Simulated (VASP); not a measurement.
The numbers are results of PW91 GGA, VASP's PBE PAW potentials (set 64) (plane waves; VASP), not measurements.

Input for VASP

### POSCAR
```
RuAl
1
    2.9900000000     0.0000000000     0.0000000000
    0.0000000000     2.9900000000     0.0000000000
    0.0000000000     0.0000000000     2.9900000000
Al Ru
1 1
Direct
  0.5000000000   0.5000000000   0.5000000000
  0.0000000000   0.0000000000   0.0000000000
```

### INCAR
```
# general
SYSTEM  = RuAl
PREC    = Accurate
ENCUT   = 520
LREAL   = F
LASPH   = T

# electronic loop
EDIFF   = 1E-6
NELM    = 100
ALGO    = Normal
LMAXMIX = 4

# smearing
ISMEAR  = 1
SIGMA   = 0.1

# functional
GGA     = 91

# ions
IBRION  = 2
NSW     = 60
ISIF    = 3
EDIFFG  = -0.01

# output
LWAVE   = F
LCHARG  = F
```

### KPOINTS
```
Automatic mesh
0
Gamma
11 11 11
0 0 0
```

POTCAR, in this order: Al Ru_pv (PBE.64 set). Program: vasp_std.

### Question
What does the run give for the energy per atom (σ→0), volume per atom, band gap (on the k-mesh)?

### Answer

| Quantity | Value |
|---|---|
| energy per atom (σ→0) | -684.9 kJ/mol of atoms |
| band gap (on the k-mesh) | none (metal, semimetal or under 0.01 eV) |
| volume per atom | 13.59 Å³/atom |

OSZICAR:
```
...
DAV:   1    -0.144175897395E+02   -0.23148E+00   -0.32350E+00  1376   0.252E+01    0.432E+00
DAV:   2    -0.142193085755E+02    0.19828E+00   -0.13275E+00  1396   0.136E+01    0.163E+00
DAV:   3    -0.141967002309E+02    0.22608E-01   -0.78514E-02  1392   0.331E+00    0.422E-01
DAV:   4    -0.141964370987E+02    0.26313E-03   -0.65868E-03  1388   0.613E-01    0.848E-02
DAV:   5    -0.141964689980E+02   -0.31899E-04   -0.12269E-04  1588   0.100E-01    0.662E-02
DAV:   6    -0.141964988089E+02   -0.29811E-04   -0.35708E-05  1468   0.551E-02    0.676E-03
DAV:   7    -0.141964994519E+02   -0.64301E-06   -0.91445E-07  1224   0.936E-03
   3 F= -.14196499E+02 E0= -.14196039E+02  d E =-.458413E-02
```

The compound is RuAl in the CsCl type structure. This run relaxes it. Symmetry was kept, so distortions that lower it aren't found. The electron count is odd and the run is not spin-polarised, which forces a metal.
